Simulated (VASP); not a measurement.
The cell holds one WSe₂ (2H layered) monolayer, with vacuum along c. Ionisation potential and electron affinity count from the cell's own band edges, surface states included.

Input:

```yaml
crystal:
  lattice:
    - [3.24994, 0.00000, 0.00000]
    - [-1.62497, 2.81453, 0.00000]
    - [0.00000, 0.00000, 19.23335]
  atoms:
    - { symbol: W, position: [0.66667, 0.33333, 0.50000] }
    - { symbol: Se, position: [0.33333, 0.66667, 0.58675] }
    - { symbol: Se, position: [0.33333, 0.66667, 0.41325] }
```

These are LDA (Ceperley-Alder, Perdew-Zunger), VASP's LDA PAW potentials (set 64) (plane waves; VASP 6.6.1) values and carry that method's errors. Settings: 400 eV cut-off, 12×12×1 Γ-centred mesh, Gaussian smearing of 0.050 eV, potentials W_sv Se.

**Question.** Predict its energy to cut it from the bulk, per area, ionisation potential, electron affinity.

**Answer.** 
```
Quantity                                       Result
----------------------------------------  -----------
energy to cut it from the bulk, per area  13.3 meV/Å²
ionisation potential                          5.37 eV
electron affinity                             3.69 eV
```

The cell is a sheet with vacuum, built from WSe2 (2H layered).
